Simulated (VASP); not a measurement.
# How smearing and precision settings change a VASP run on LiC6, part 2 of 4

Aim: find what the smearing and precision settings change for LiC6, and what they cost. The series runs use LDA. The start is a computed cell from the Materials Project.

VASP 6.6.1; LDA; plane waves and PAW (Li_sv, C).

Still holding for the runs below: This run has no spin polarisation. Its electron count is odd, so without a moment it is a metal by construction.

So far. Step 5 (Smearing: ISMEAR = 0, SIGMA = 0.2): Against the run before the energy at zero width moves by -0.41 meV an atom and the pressure by -0.03 GPa, after 12 cycles in 11 s. The entropy term T·S comes to 4.13 meV an atom in size.

**6. Smearing: ISMEAR = 0, SIGMA = 0.5**

Input file INCAR:

```
SYSTEM = LiC6
PREC = Accurate
ENCUT = 650
EDIFF = 1E-06
NELM = 100
ISMEAR = 0
SIGMA = 0.5
LREAL = .FALSE.
ALGO = Normal
GGA = CA
NBANDS = 20
LORBIT = 11
LWAVE = .FALSE.
LCHARG = .FALSE.
KPAR = 8
ISIF = 2
```

Input file POSCAR:

```
LiC6
1.0
    4.3069321529      0.0000000000      0.0000000000
   -2.1534660765      3.7299126568      0.0000000000
    0.0000000000      0.0000000000      3.6495039000
Li C
1 6
Direct
    0.0000000000      0.0000000000      0.0000000000
    0.0000000000      0.3336124000      0.5000000000
    0.6663876000      0.6663876000      0.5000000000
    0.3336124000      0.0000000000      0.5000000000
    0.0000000000      0.6663876000      0.5000000000
    0.3336124000      0.3336124000      0.5000000000
    0.6663876000      0.0000000000      0.5000000000
```

Input file KPOINTS:

```
Automatic mesh
0
Gamma
7 7 7
0 0 0
```

PAW data sets: Li_sv and C (PBE family, release 64).

Command:

```bash
$ mpirun -np 8 vasp_std
```

Log:

```text
[... set-up lines as in an earlier step ...]
 entering main loop
       N       E                     dE             d eps       ncg     rms          rms(c)
DAV:   1     0.109902045324E+03    0.10990E+03   -0.14883E+04  1280   0.149E+03
DAV:   2    -0.586961810117E+02   -0.16860E+03   -0.16314E+03  1732   0.277E+02
DAV:   3    -0.668525782659E+02   -0.81564E+01   -0.80800E+01  1764   0.602E+01
DAV:   4    -0.672182640160E+02   -0.36569E+00   -0.36529E+00  2336   0.107E+01
[...]
DAV:  10    -0.633099963781E+02   -0.61365E-04   -0.97021E-04  1832   0.194E-01    0.722E-02
DAV:  11    -0.633099769145E+02    0.19464E-04   -0.80654E-05  1724   0.604E-02    0.117E-02
DAV:  12    -0.633099770074E+02   -0.92947E-07   -0.64368E-06  2264   0.123E-02
   1 F= -.63309977E+02 E0= -.63238992E+02  d E =-.141970E+00
```

The job ended after 11 s (8 MPI ranks of AMD EPYC 7R43, shared host; peak memory 1.3 GiB; 76 s of CPU time).

OUTCAR, selected parts (step 6):

```text
  Total       -1.6331092     -1.6331092     -0.6667554      0.0000000     -0.0000000     -0.0000000
  in kB      -44.6298349    -44.6298349    -18.2211854      0.0000000     -0.0000000     -0.0000000
  external PRESSURE =     -35.8269517 kB  Pullay stress =       0.0000000 kB

 POSITION                                       TOTAL-FORCE (eV/Angst)
 -----------------------------------------------------------------------------------
      0.00000      0.00000      0.00000         0.000000     -0.000000      0.000000
     -0.71842      1.24435      1.82475         0.009158     -0.015861     -0.000000
      1.43504      2.48557      1.82475         0.009158      0.015861      0.000000
      1.43685      0.00000      1.82475        -0.018315     -0.000000      0.000000
     -1.43504      2.48557      1.82475        -0.009158      0.015861      0.000000
      0.71842      1.24435      1.82475        -0.009158     -0.015861     -0.000000
      2.87009      0.00000      1.82475         0.018315     -0.000000      0.000000
 -----------------------------------------------------------------------------------
    total drift:                                0.000000     -0.000000     -0.000000

  FREE ENERGIE OF THE ION-ELECTRON SYSTEM (eV)
  ---------------------------------------------------
  free  energy   TOTEN  =       -63.3099770074 eV

  energy  without entropy=      -63.1680070934  energy(sigma->0) =      -63.23899205

[... 2 parts as in an earlier step ...]

[... 1 further part left out ...]
[key lines of the parts left out:]
E-fermi :   6.2059
```

Against the run before the energy at zero width moves by -1.09 meV an atom and the pressure by +0.09 GPa, after 12 cycles in 11 s. The entropy term T·S comes to 20.28 meV an atom in size.

**7. Smearing: ISMEAR = 2, SIGMA = 0.01**

Edit INCAR of step 6 so:

```diff
@@ -5,4 +5,4 @@
 NELM = 100
-ISMEAR = 0
-SIGMA = 0.5
+ISMEAR = 2
+SIGMA = 0.01
 LREAL = .FALSE.
```

POSCAR is that of step 6.

KPOINTS is that of step 6.

Command:

```bash
$ mpirun -np 8 vasp_std
```

Log:

```text
[... set-up lines as in an earlier step ...]
 entering main loop
       N       E                     dE             d eps       ncg     rms          rms(c)
DAV:   1     0.109950644007E+03    0.10995E+03   -0.14883E+04  1280   0.149E+03
DAV:   2    -0.586145601245E+02   -0.16857E+03   -0.16292E+03  1732   0.277E+02
DAV:   3    -0.667782742378E+02   -0.81637E+01   -0.80951E+01  1764   0.602E+01
DAV:   4    -0.671427453448E+02   -0.36447E+00   -0.36415E+00  2336   0.107E+01
[...]
DAV:  10    -0.632281695019E+02   -0.58047E-04   -0.87392E-04  1848   0.184E-01    0.651E-02
DAV:  11    -0.632281572547E+02    0.12247E-04   -0.59653E-05  1732   0.533E-02    0.108E-02
DAV:  12    -0.632281573373E+02   -0.82530E-07   -0.56580E-06  2284   0.106E-02
   1 F= -.63228157E+02 E0= -.63228140E+02  d E =-.695671E-04
```

The job ended after 8.4 s (8 MPI ranks; peak memory 1.2 GiB; 60 s of CPU time).

OUTCAR, selected parts (step 7):

```text
  Total       -1.6707045     -1.6707045     -0.6054388      0.0000000     -0.0000000      0.0000000
  in kB      -45.6572438    -45.6572438    -16.5455158      0.0000000     -0.0000000      0.0000000
  external PRESSURE =     -35.9533345 kB  Pullay stress =       0.0000000 kB

 POSITION                                       TOTAL-FORCE (eV/Angst)
 -----------------------------------------------------------------------------------
      0.00000      0.00000      0.00000         0.000000     -0.000000     -0.000000
     -0.71842      1.24435      1.82475        -0.014858      0.025735     -0.000000
      1.43504      2.48557      1.82475        -0.014858     -0.025735      0.000000
      1.43685      0.00000      1.82475         0.029716     -0.000000      0.000000
     -1.43504      2.48557      1.82475         0.014858     -0.025735      0.000000
      0.71842      1.24435      1.82475         0.014858      0.025735      0.000000
      2.87009      0.00000      1.82475        -0.029716     -0.000000     -0.000000
 -----------------------------------------------------------------------------------
    total drift:                                0.000000     -0.000000     -0.000000

  FREE ENERGIE OF THE ION-ELECTRON SYSTEM (eV)
  ---------------------------------------------------
  free  energy   TOTEN  =       -63.2281573373 eV

  energy  without entropy=      -63.2280877702  energy(sigma->0) =      -63.22813995

[... 2 parts as in an earlier step ...]

[... 1 further part left out ...]
[key lines of the parts left out:]
E-fermi :   6.2654
```

Against the first of the series the energy at zero width moves by +0.01 meV an atom and the pressure by +0.01 GPa, after 12 cycles in 8.4 s. The entropy term T·S comes to 0.01 meV an atom in size.

**8. Smearing: ISMEAR = 2, SIGMA = 0.05**

Edit INCAR of step 7 so:

```diff
@@ -6,3 +6,3 @@
 ISMEAR = 2
-SIGMA = 0.01
+SIGMA = 0.05
 LREAL = .FALSE.
```

POSCAR is that of step 7.

KPOINTS is that of step 7.

Command:

```bash
$ mpirun -np 8 vasp_std
```

Log:

```text
[... set-up lines as in an earlier step ...]
 entering main loop
       N       E                     dE             d eps       ncg     rms          rms(c)
DAV:   1     0.109950146025E+03    0.10995E+03   -0.14883E+04  1280   0.149E+03
DAV:   2    -0.586150455338E+02   -0.16857E+03   -0.16292E+03  1732   0.277E+02
DAV:   3    -0.667783334366E+02   -0.81633E+01   -0.80962E+01  1764   0.602E+01
DAV:   4    -0.671427538312E+02   -0.36442E+00   -0.36411E+00  2336   0.107E+01
[...]
DAV:  10    -0.632284145476E+02   -0.52413E-04   -0.83464E-04  1856   0.180E-01    0.670E-02
DAV:  11    -0.632284032616E+02    0.11286E-04   -0.54945E-05  1748   0.516E-02    0.116E-02
DAV:  12    -0.632284033289E+02   -0.67282E-07   -0.63043E-06  2276   0.110E-02
   1 F= -.63228403E+02 E0= -.63228357E+02  d E =-.186435E-03
```

The job ended after 12 s (8 MPI ranks; peak memory 1.3 GiB; 89 s of CPU time).

From OUTCAR (step 8):

```text
  Total       -1.6781377     -1.6781377     -0.6045808      0.0000000     -0.0000000     -0.0000000
  in kB      -45.8603798    -45.8603798    -16.5220673      0.0000000     -0.0000000     -0.0000000
  external PRESSURE =     -36.0809423 kB  Pullay stress =       0.0000000 kB

 POSITION                                       TOTAL-FORCE (eV/Angst)
 -----------------------------------------------------------------------------------
      0.00000      0.00000      0.00000         0.000000      0.000000      0.000000
     -0.71842      1.24435      1.82475        -0.015445      0.026752      0.000000
      1.43504      2.48557      1.82475        -0.015445     -0.026752      0.000000
      1.43685      0.00000      1.82475         0.030890      0.000000     -0.000000
     -1.43504      2.48557      1.82475         0.015445     -0.026752     -0.000000
      0.71842      1.24435      1.82475         0.015445      0.026752      0.000000
      2.87009      0.00000      1.82475        -0.030890      0.000000      0.000000
 -----------------------------------------------------------------------------------
    total drift:                               -0.000000     -0.000000     -0.000000

  FREE ENERGIE OF THE ION-ELECTRON SYSTEM (eV)
  ---------------------------------------------------
  free  energy   TOTEN  =       -63.2284033289 eV

  energy  without entropy=      -63.2282168935  energy(sigma->0) =      -63.22835672

[... 2 parts as in an earlier step ...]

[... 1 further part left out ...]
[key lines of the parts left out:]
E-fermi :   6.2774
```

Against the run before the energy at zero width moves by -0.03 meV an atom and the pressure by -0.01 GPa, after 12 cycles in 12 s. The entropy term T·S comes to 0.03 meV an atom in size.

**9. Smearing: ISMEAR = 2, SIGMA = 0.1**

Edit INCAR of step 8 so:

```diff
@@ -6,3 +6,3 @@
 ISMEAR = 2
-SIGMA = 0.05
+SIGMA = 0.1
 LREAL = .FALSE.
```

POSCAR is that of step 8.

KPOINTS is that of step 8.

Command:

```bash
$ mpirun -np 8 vasp_std
```

Log:

```text
[... set-up lines as in an earlier step ...]
 entering main loop
       N       E                     dE             d eps       ncg     rms          rms(c)
DAV:   1     0.109949751493E+03    0.10995E+03   -0.14883E+04  1280   0.149E+03
DAV:   2    -0.586153042237E+02   -0.16857E+03   -0.16292E+03  1732   0.277E+02
DAV:   3    -0.667782825628E+02   -0.81630E+01   -0.80900E+01  1764   0.602E+01
DAV:   4    -0.671427955486E+02   -0.36451E+00   -0.36416E+00  2336   0.107E+01
[...]
DAV:  10    -0.632280648325E+02   -0.56443E-04   -0.87928E-04  1848   0.184E-01    0.673E-02
DAV:  11    -0.632280509404E+02    0.13892E-04   -0.62922E-05  1740   0.545E-02    0.115E-02
DAV:  12    -0.632280509851E+02   -0.44798E-07   -0.59169E-06  2292   0.110E-02
   1 F= -.63228051E+02 E0= -.63228112E+02  d E =0.245542E-03
```

It took 14 s on 8 MPI ranks; peak memory 1.2 GiB; 99 s of CPU time.

Parts of OUTCAR (step 9):

```text
  Total       -1.6770137     -1.6770137     -0.5991431      0.0000000     -0.0000000      0.0000000
  in kB      -45.8296629    -45.8296629    -16.3734670      0.0000000     -0.0000000      0.0000000
  external PRESSURE =     -36.0109309 kB  Pullay stress =       0.0000000 kB

 POSITION                                       TOTAL-FORCE (eV/Angst)
 -----------------------------------------------------------------------------------
      0.00000      0.00000      0.00000         0.000000     -0.000000      0.000000
     -0.71842      1.24435      1.82475        -0.013172      0.022814     -0.000000
      1.43504      2.48557      1.82475        -0.013172     -0.022814      0.000000
      1.43685      0.00000      1.82475         0.026344     -0.000000     -0.000000
     -1.43504      2.48557      1.82475         0.013172     -0.022814      0.000000
      0.71842      1.24435      1.82475         0.013172      0.022814     -0.000000
      2.87009      0.00000      1.82475        -0.026344      0.000000     -0.000000
 -----------------------------------------------------------------------------------
    total drift:                               -0.000000     -0.000000     -0.000000

  FREE ENERGIE OF THE ION-ELECTRON SYSTEM (eV)
  ---------------------------------------------------
  free  energy   TOTEN  =       -63.2280509851 eV

  energy  without entropy=      -63.2282965275  energy(sigma->0) =      -63.22811237

[... 2 parts as in an earlier step ...]

[... 1 further part left out ...]
[key lines of the parts left out:]
E-fermi :   6.2967
```

Against the run before the energy at zero width moves by +0.03 meV an atom and the pressure by +0.01 GPa, after 12 cycles in 14 s. The entropy term T·S comes to 0.04 meV an atom in size.

**10. Smearing: ISMEAR = 2, SIGMA = 0.2**

Edit INCAR of step 9 so:

```diff
@@ -6,3 +6,3 @@
 ISMEAR = 2
-SIGMA = 0.1
+SIGMA = 0.2
 LREAL = .FALSE.
```

POSCAR is that of step 9.

KPOINTS is that of step 9.

Command:

```bash
$ mpirun -np 8 vasp_std
```

Log:

```text
[... set-up lines as in an earlier step ...]
 entering main loop
       N       E                     dE             d eps       ncg     rms          rms(c)
DAV:   1     0.109948900725E+03    0.10995E+03   -0.14883E+04  1280   0.149E+03
DAV:   2    -0.586165311196E+02   -0.16857E+03   -0.16293E+03  1732   0.277E+02
DAV:   3    -0.667780113682E+02   -0.81615E+01   -0.80828E+01  1764   0.601E+01
DAV:   4    -0.671427360436E+02   -0.36472E+00   -0.36435E+00  2336   0.107E+01
[...]
DAV:  10    -0.632293961222E+02   -0.70038E-04   -0.10446E-03  1816   0.201E-01    0.718E-02
DAV:  11    -0.632293743667E+02    0.21756E-04   -0.93838E-05  1692   0.642E-02    0.113E-02
DAV:  12    -0.632293744709E+02   -0.10420E-06   -0.57633E-06  2256   0.123E-02
   1 F= -.63229374E+02 E0= -.63228226E+02  d E =-.459258E-02
```

Run time: 13 s. Hardware: 8 MPI ranks; peak memory 1.2 GiB.

OUTCAR, selected parts (step 10):

```text
  Total       -1.6709938     -1.6709938     -0.6653137      0.0000000      0.0000000     -0.0000000
  in kB      -45.6651495    -45.6651495    -18.1817857      0.0000000      0.0000000     -0.0000000
  external PRESSURE =     -36.5040282 kB  Pullay stress =       0.0000000 kB

 POSITION                                       TOTAL-FORCE (eV/Angst)
 -----------------------------------------------------------------------------------
      0.00000      0.00000      0.00000        -0.000000      0.000000     -0.000000
     -0.71842      1.24435      1.82475        -0.000481      0.000833     -0.000000
      1.43504      2.48557      1.82475        -0.000481     -0.000833      0.000000
      1.43685      0.00000      1.82475         0.000962      0.000000      0.000000
     -1.43504      2.48557      1.82475         0.000481     -0.000833      0.000000
      0.71842      1.24435      1.82475         0.000481      0.000833     -0.000000
      2.87009      0.00000      1.82475        -0.000962      0.000000     -0.000000
 -----------------------------------------------------------------------------------
    total drift:                               -0.000000     -0.000000     -0.000000

  FREE ENERGIE OF THE ION-ELECTRON SYSTEM (eV)
  ---------------------------------------------------
  free  energy   TOTEN  =       -63.2293744709 eV

  energy  without entropy=      -63.2247818896  energy(sigma->0) =      -63.22822633

[... 2 parts as in an earlier step ...]

[... 1 further part left out ...]
[key lines of the parts left out:]
E-fermi :   6.2897
```

Against the run before the energy at zero width moves by -0.02 meV an atom and the pressure by -0.05 GPa, after 12 cycles in 13 s. The entropy term T·S comes to 0.66 meV an atom in size.

**11. Smearing: ISMEAR = 2, SIGMA = 0.5**

Edit INCAR of step 10 so:

```diff
@@ -6,3 +6,3 @@
 ISMEAR = 2
-SIGMA = 0.2
+SIGMA = 0.5
 LREAL = .FALSE.
```

POSCAR is that of step 10.

KPOINTS is that of step 10.

Command:

```bash
$ mpirun -np 8 vasp_std
```

Log:

```text
[... set-up lines as in an earlier step ...]
 entering main loop
       N       E                     dE             d eps       ncg     rms          rms(c)
DAV:   1     0.109948706522E+03    0.10995E+03   -0.14883E+04  1280   0.149E+03
DAV:   2    -0.586221211701E+02   -0.16857E+03   -0.16299E+03  1732   0.277E+02
DAV:   3    -0.667766478695E+02   -0.81545E+01   -0.80710E+01  1764   0.601E+01
DAV:   4    -0.671418069437E+02   -0.36516E+00   -0.36478E+00  2336   0.107E+01
[...]
DAV:  10    -0.632346068648E+02   -0.62698E-04   -0.98728E-04  1832   0.195E-01    0.724E-02
DAV:  11    -0.632345863318E+02    0.20533E-04   -0.84150E-05  1708   0.614E-02    0.117E-02
DAV:  12    -0.632345864213E+02   -0.89538E-07   -0.65034E-06  2272   0.125E-02
   1 F= -.63234586E+02 E0= -.63232808E+02  d E =-.711324E-02
```

Run time: 8.8 s. Hardware: 8 MPI ranks; peak memory 1.3 GiB; 62 s of CPU time.

Parts of OUTCAR (step 11):

```text
  Total       -1.6775688     -1.6775688     -0.7197004      0.0000000     -0.0000000     -0.0000000
  in kB      -45.8448336    -45.8448336    -19.6680723      0.0000000     -0.0000000     -0.0000000
  external PRESSURE =     -37.1192465 kB  Pullay stress =       0.0000000 kB

 POSITION                                       TOTAL-FORCE (eV/Angst)
 -----------------------------------------------------------------------------------
      0.00000      0.00000      0.00000         0.000000     -0.000000      0.000000
     -0.71842      1.24435      1.82475         0.007167     -0.012414     -0.000000
      1.43504      2.48557      1.82475         0.007167      0.012414      0.000000
      1.43685      0.00000      1.82475        -0.014334     -0.000000      0.000000
     -1.43504      2.48557      1.82475        -0.007167      0.012414      0.000000
      0.71842      1.24435      1.82475        -0.007167     -0.012414     -0.000000
      2.87009      0.00000      1.82475         0.014334      0.000000      0.000000
 -----------------------------------------------------------------------------------
    total drift:                               -0.000000     -0.000000     -0.000000

  FREE ENERGIE OF THE ION-ELECTRON SYSTEM (eV)
  ---------------------------------------------------
  free  energy   TOTEN  =       -63.2345864213 eV

  energy  without entropy=      -63.2274731771  energy(sigma->0) =      -63.23280811

[... 2 parts as in an earlier step ...]

[... 1 further part left out ...]
[key lines of the parts left out:]
E-fermi :   6.2430
```

Against the run before the energy at zero width moves by -0.65 meV an atom and the pressure by -0.06 GPa, after 12 cycles in 8.8 s. The entropy term T·S comes to 1.02 meV an atom in size.

[end of part 2 of 4]

[Lines on the potential files, build, host, timing and source positions are cut from VASP's logs without a mark.]

[Logs are printed without paths, hosts, clocks, repeated set-up lines and the standing remarks that a program may print on its own settings, such as how far it seeks lower states.]

[Hosts, paths, dates, database ids (printed as entryN), source tags and the programs' standing remarks are cut or masked in the printed files.]

[A measured line is paired with the nearest computed mode of its activity, which favours agreement.]

[In band tables of VASP the shares of atoms and orbitals are scaled to a sum of 1 inside the atoms' spheres.]
